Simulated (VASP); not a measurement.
A 63-atom supercell of SiC (zinc blende) holds Mo on the Si site with a neighbouring C vacancy in charge state +1. Its atoms are relaxed with PBE for each of two spin states, and the energies are then computed with HSE06 at these fixed positions, with the total moment held at 1 and at 3 μB. Method: HSE06 screened hybrid, VASP's PBE PAW potentials (set 64) (plane waves; VASP). Run with PREC = Normal, LREAL = Auto, ISYM = 0, NELECT = 253.0, EDIFF = 1E-5, 400 eV cut-off, 1×1×1 Γ-centred mesh, Gaussian smearing of 0.050 eV, potentials Si C Mo.

The cell is charged, with a uniform compensating background. The supercell is sampled at Γ alone, which is coarse: total energies, pressure and levels can be off, energies of defects by several tenths of an eV.

Task: Which spin state lies lower, and by how much?

Result: The state with 3 μB lies lower, by 0.35 eV.

The cell is a supercell with a defect, built from SiC (zinc blende). The cell's shape and the atoms' positions come from PBE relaxations.
